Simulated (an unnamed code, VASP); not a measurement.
# Ti2NCl2 (Ti2NCl2 MXene bilayer, AA) in two plane-wave programs

Aim: how closely do two programs agree when they are given the same cell, functional and k mesh? Of the first pair: The structure shown is the start of the unnamed-code relaxation below; VASP solves that cell, so the two are compared at the walk's first step.

Calculated with the unnamed code; plane waves, with VASP 6.6.1 beside it; PBE with D3(BJ).

## (1) Set-up

The cell holds 10 atoms: 4 Cl, 4 Ti and 2 N. Cell: a = 3.029 Å, b = 3.029 Å, c = 53.403 Å, α = 90.0°, β = 90.0°, γ = 120.0°. Vacuum lies along c. The height across the vacuum is the one that the program set for its solve, not the one typed.

## (2) the unnamed code: relaxation, PBE with D3(BJ)

The unnamed code runs on its default PAW (the set named soft_2) files.

The two programs are compared at the cell with which this relaxation starts, whose forces are those of its first step.

Contents of input.yaml:

```yaml
crystal:
  lattice:
    - [3.02874, 0.0, 0.0]
    - [-1.51437, 2.6229657815, 0.0]
    - [0.0, 0.0, 32.801332466]
  atoms:
    - { symbol: Cl, position: [0.3333333333, 0.6666666667, 0.2743790975] }
    - { symbol: Ti, position: [0.6666666667, 0.3333333333, 0.3271291804] }
    - { symbol: "N", position: [0.0, 0.0, 0.3635624598] }
    - { symbol: Ti, position: [0.3333333333, 0.6666666667, 0.3999957393] }
    - { symbol: Cl, position: [0.6666666667, 0.3333333333, 0.4527458221] }
    - { symbol: Cl, position: [0.3333333333, 0.6666666667, 0.5472541779] }
    - { symbol: Ti, position: [0.6666666667, 0.3333333333, 0.6000042607] }
    - { symbol: "N", position: [0.0, 0.0, 0.6364375402] }
    - { symbol: Ti, position: [0.3333333333, 0.6666666667, 0.6728708196] }
    - { symbol: Cl, position: [0.6666666667, 0.3333333333, 0.7256209025] }
  periodic: [true, true, false]
kpoints:
  mp_grid: { grid: [12, 12, 1] }
hamiltonian:
  xc: pbe
  dispersion: d3bj
scf:
  occupations: { method: fermi_dirac, width: 0.05 }
  convergence: { dr2_threshold: 1.0e-09 }
relax:
  f_tol: 0.004
  max_steps: 90
  cell: {}
output:
  write_potential: true
  write_density: true
  volumetric_format: npy
```

Run with:

```bash
dft run input.yaml --threads 4 --pin off --max-ram 6144MiB --backend cpu --events-out ev --progress --plain --runs-dir out
```

Numbers of over 12 decimals in the logs are rounded to 6 here.

The program printed:

```text
Warning: crystal.periodic: the lattice vector that does not repeat stood 0.000° off the slab's normal, 32.801 Å along it as the deck builds it. The run solves the slab on a vector along the normal, 53.403 Å long, with every atom where it was (on the deck's vector they left 18.00 Å outside them, and the widest stretch free of ions among them is 3.10 Å). A fractional position that the run reports is one of the run's ce [...]
Warning: relax.cell: scf.convergence.dr2_threshold = 1e-9 eV is looser than the 1.62573580829e-10 eV advised for a relaxation that steers and ends on the stress (1e-10 eV for each atom of the cell: 10, times the square of relax.cell.stress_2d_tol = 0.05 N/m over 24.8 Å (the atoms' height at the walk's start and 5 Å past either face), 2.016e-2 GPa, over a crystal's default 0.05). What an SCF threshold leaves in a stress goes as its square root, and in the free energy as the threshold itself, and one threshold admits the most on a small cell: [figures from the program's tests cut] Set scf.convergence.dr2_threshold to 1.62573580829e-10 eV or tighter. [rest of the remark cut]
crystal.periodic: the lattice vector that does not repeat stood 0.000° off the slab's normal, 32.801 Å along it as the deck builds it. The run solves the slab on a vector along the normal, 53.403 Å long, with every atom where it was (on the deck's vector they left 18.00 Å outside them, and the widest stretch free of ions among them is 3.10 Å). A fractional position that the run reports is one of the run's cell, which [...]
[...]
SCF iter   2: F=—  HF=-15104.557088 eV  |F-HF|=—  |Δ(HF+E_count)|=   3.49e-4  Δρ=3.14e-6  dr2=4.44e-8  ethr=9.03e-11  ⟨swp⟩=5.9  Hψ=3655  notcnv=0
SCF iter   3: F=—  HF=-15104.557085 eV  |F-HF|=—  |Δ(HF+E_count)|=   3.09e-6  Δρ=1.69e-6  dr2=1.24e-8  ethr=5.17e-11  ⟨swp⟩=2.8  Hψ=1587  notcnv=0
SCF iter   4: F=-15104.557088 eV  HF=-15104.557088 eV  |F-HF|=4.45e-7  |Δ(HF+E_count)|=   2.65e-6  Δρ=3.62e-7  dr2=4.42e-10  ethr=1.16e-12  ⟨swp⟩=17.3  Hψ=10364  notcnv=0
SCF 11 converged in 4 iterations: F = -15104.557088 eV  dr2 = 4.42e-10
relax step  11: F+E_penalty+E_count = -15104.55708828 eV  Δ(F+E_penalty+E_count) = -2.553e-4 eV  max|allowed force component| = 9.704e-5 eV/Å  Δτ_max = 0.0000 Å  P = -0.001 N/m  Ω = 473.354 Å³  fix = [c, alpha, beta]  reactions: c -0.000 N/m  stress off target by 5.47e-4 N/m on what of the cell is left free  SCF on the basis re-selected at this cell (its energy is not comparable with the rows above)  (4 SCF iters)
basis re-selected at this cell: Δ(F+E_penalty+E_count) = -2.553e-4 eV, ΔP = -0.000 N/m vs the last step (what re-selecting the basis moved, of the pressure what is left beyond the Pulay correction that the steps carried, after the strain that the cell walked since its last selection, with what the two solves' SCF thresholds leave and, on support functions, any second-order correction that the steps lacked; it is no m [...]
WARN: The output density's exchange-correlation potential varies sharply where the density is thin. Do not read a vacuum level from v_tot or v_xc, or from such a field of the output density. On a cell that repeats whose density bears no net charge and no dipole along the vacuum's axis use v_es (v_loc + v_h of the components); under efield.dipole_correction with no amplitude use v_es + v_field, which holds any externa [...]
SCF converged after 4 iterations
Free energy (F): -15104.557088 eV
Harris-Foulkes:  -15104.557088 eV  (|F-HF|=4.45e-7)
Internal energy: -15104.523498 eV  (E = F + TS)
E sigma→0 (E₀):  -15104.540293 eV
Entropy (-TS):   -0.033590 eV (-3.359 meV/atom)
Fermi energy:    -4.262769 eV
--- Per-component energies (eV) ---
  E_band       = -2039.905931
  E_kinetic    = 2011.623076
  E_local      = -617302.240842  (includes V_loc(G=0)·N_el)
  E_nonlocal   = 235.392857
  E_hartree    = 307431.917998
  E_xc         = -946.691261
  E_vxc        = -1140.077965  (∫ρ·V_xc dr)
  E_paw        = -7081.791713  (= ΣΔE_a)
  E_vpaw       = -708.442606  (= ΣTr[D̂ρ^β])
  E_aug_tail   = 0.000948  (compensation charges beyond the density's cutoff)
  E_ewald      = 300550.714487
  E_disp       = -3.449048  (pairwise vdW)
  E_smearing   = -0.033590  (= −TS)
  E_closure    = 0.000000  (closes the sum)
  Σ components = -15104.557088   (vs F -15104.557088, Δ=0.00e0)
--- Forces (eV/Å), atoms counted from 1 ---
  atom   1  Cl     0.00000000    -0.00000000    -0.00001538
  atom   2  Ti    -0.00000000     0.00000000     0.00006614
  atom   3  N      0.00000000    -0.00000000     0.00006794
  atom   4  Ti    -0.00000000    -0.00000000    -0.00009704
  atom   5  Cl    -0.00000000     0.00000000    -0.00002288
  atom   6  Cl     0.00000000    -0.00000000     0.00002288
  atom   7  Ti    -0.00000000     0.00000000     0.00009704
  atom   8  N      0.00000000     0.00000000    -0.00006794
  atom   9  Ti     0.00000000    -0.00000000    -0.00006614
  atom  10  Cl    -0.00000000     0.00000000     0.00001538
  max |Σ_I F_I| component: 2.99e-17 eV/Å
--- 2D stress c σ (N/m, compression-positive) ---
       -0.000547       0.000000       0.000000
        0.000000      -0.000547      -0.000000
        0.000000      -0.000000      -0.000000
  P = ½ c Tr σ = -0.0005 N/m
--- Band table (eV; the first three rows and the last of 19) ---
  k-point 0: bands = ["-61.9551", "-61.9551", "-61.8280", "-61.8280", "-38.5401", "-38.5401", "-38.1092", "-38.1092", "-38.1092", "-38.1092", "-38.0426", "-38.0425", "-37.9972", "-37.9972", "-37.9971", "-37.9971", "-22.1058", "-21.9852", "-21.8710", "-21.7831", "-20.0223", "-19.9991", "-11.9245", "-11.6705", "-10.4719", "-9.9082", "-9.9082", "-9.9062", "-9.9062", "-9.8765", "-8.7249", "-8.2369", "-7.7932", "-7.7932", "-7.7591", "-7.7591", "-7.2329", "-7.2329", "-7.2000", "-7.2000", "-5.0200", "-5.0200", "-5.0188", "-5.0188", "-3.8712", "-3.8520", "-3.0652", "-3.0575", "-2.9001", "-2.9001", "-2.8881", "-2.8881", "-2.7262"]
  k-point 1: bands = ["-61.9512", "-61.9512", "-61.8279", "-61.8279", "-38.5345", "-38.5344", "-38.1488", "-38.1488", "-38.1182", "-38.1182", "-38.0270", "-38.0270", "-38.0090", "-38.0090", "-37.9962", "-37.9962", "-22.0359", "-21.9146", "-21.8138", "-21.7297", "-20.0034", "-19.9827", "-11.8167", "-11.5618", "-10.6747", "-10.3296", "-9.8712", "-9.8689", "-9.6820", "-9.4555", "-8.8172", "-8.4059", "-7.9931", "-7.9851", "-7.8566", "-7.8160", "-7.6560", "-7.6397", "-7.3766", "-7.3405", "-5.1027", "-5.0989", "-4.8833", "-4.8800", "-3.8721", "-3.8463", "-3.2136", "-3.1807", "-2.8853", "-2.8689", "-2.7558", "-2.7485", "-2.6478"]
  k-point 2: bands = ["-61.9401", "-61.9401", "-61.8280", "-61.8280", "-38.5202", "-38.5202", "-38.2257", "-38.2257", "-38.1412", "-38.1412", "-38.0491", "-38.0491", "-38.0062", "-38.0062", "-37.9954", "-37.9954", "-21.8417", "-21.7186", "-21.6516", "-21.5794", "-19.9512", "-19.9371", "-11.5268", "-11.2705", "-10.9092", "-10.6539", "-9.7774", "-9.7744", "-9.4437", "-9.2321", "-9.1893", "-8.9611", "-8.6457", "-8.6139", "-8.3348", "-8.1935", "-8.0322", "-7.9779", "-7.6806", "-7.6390", "-5.4175", "-5.3940", "-4.5572", "-4.5511", "-3.8748", "-3.8320", "-3.3152", "-3.2082", "-2.8465", "-2.8226", "-2.7255", "-2.7106", "-2.4409"]
  k-point 18: bands = ["-61.8597", "-61.8597", "-61.8556", "-61.8556", "-38.4193", "-38.4193", "-38.4190", "-38.4190", "-38.4069", "-38.4069", "-38.1033", "-38.1033", "-38.0391", "-38.0391", "-38.0387", "-38.0387", "-20.8013", "-20.8013", "-20.7507", "-20.7507", "-19.6200", "-19.6200", "-10.8909", "-10.7898", "-10.7898", "-10.7589", "-10.7135", "-10.7135", "-10.6982", "-10.6225", "-9.8984", "-9.8984", "-9.7275", "-9.7275", "-9.5686", "-9.5686", "-9.4515", "-9.4515", "-8.8409", "-8.8142", "-4.3330", "-4.3330", "-4.3232", "-4.3189", "-4.3189", "-4.2413", "-2.4883", "-2.4544", "-2.4544", "-2.4443", "-2.4443", "-2.3376", "-1.6059"]
  the weakly bound empty levels are not read free of the cell's end (no_gap_told)
--- Relaxed structure (9 steps of the walk, 9 accepted, 2 SCFs on fresh bases) ---
  F+E_penalty+E_count = -15104.55708828 eV   max|allowed force component| = 9.704e-5 eV/Å   (the final SCF, on the basis selected at the relaxed cell)
  cell:  # Å, volume = 473.3538 Å³
    - [3.199235, 0, 0]
    - [-1.599617, 2.770619, 0]
    - [0, 0, 53.402665]
  atoms:
    - { symbol: Cl, position: [0.333333, 0.666667, 0.177767] }
    - { symbol: Ti, position: [0.666667, 0.333333, 0.209216] }
    - { symbol: N, position: [0, 0, 0.228232] }
    - { symbol: Ti, position: [0.333333, 0.666667, 0.247283] }
    - { symbol: Cl, position: [0.666667, 0.333333, 0.278597] }
    - { symbol: Cl, position: [0.333333, 0.666667, 0.335629] }
    - { symbol: Ti, position: [0.666667, 0.333333, 0.366944] }
    - { symbol: N, position: [0, 0, 0.385994] }
    - { symbol: Ti, position: [0.333333, 0.666667, 0.405010] }
    - { symbol: Cl, position: [0.666667, 0.333333, 0.436460] }
```

Run time: 1.7 min. Hardware: 4 threads of Arm Neoverse V2, shared host.

Reading the cycles: dr2 is the Hartree energy of the density residual (eV), the measure of convergence; HF is the Harris–Foulkes estimate of the energy, which meets the free energy F at convergence.

(Continued in part 2 of 2.)

[Lines on the potential files, build, host, timing and source positions are cut from VASP's logs without a mark.]

[Logs are printed without paths, hosts, clocks, repeated set-up lines and the standing remarks that a program may print on its own settings, such as how far it seeks lower states.]

[Hosts, paths, dates, database ids (printed as entryN), source tags and the programs' standing remarks are cut or masked in the printed files.]

[VASP runs that did not converge can be left out without a line of their own.]
